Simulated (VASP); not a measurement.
Data:

```xyz
2
Lattice="3.0614 0.0000 0.0000 0.0000 3.0614 0.0000 0.0000 0.0000 3.7748" Properties=species:S:1:pos:R:3 pbc="T T T"
Hg     0.0000     0.0000     0.0000
Pd     1.5307     1.5307     1.8874
```

These are PBE GGA, VASP's PBE PAW potentials (set 64) (plane waves; VASP 6.6.1) values and carry that method's errors. Numerical set-up: 400 eV cut-off, 15×15×12 Γ-centred mesh, first-order Methfessel-Paxton smearing of 0.10 eV, potentials Hg Pd.

Q: Give the stress tensor in GPa (positive for a compressed cell).

A: 
```
2.61  0.00  0.00
0.00  2.61  0.00
0.00  0.00  2.89
```
The pressure is its mean diagonal, 2.70 GPa.

The structure comes from a computed database's HgPd entry (P4/mmm); how it stands against other phases isn't given here. The cell was not relaxed at this level. The run is one of a series of settings (KPOINTS 15×15×12 Γ-centred mesh against the base run), some of them coarse on purpose.
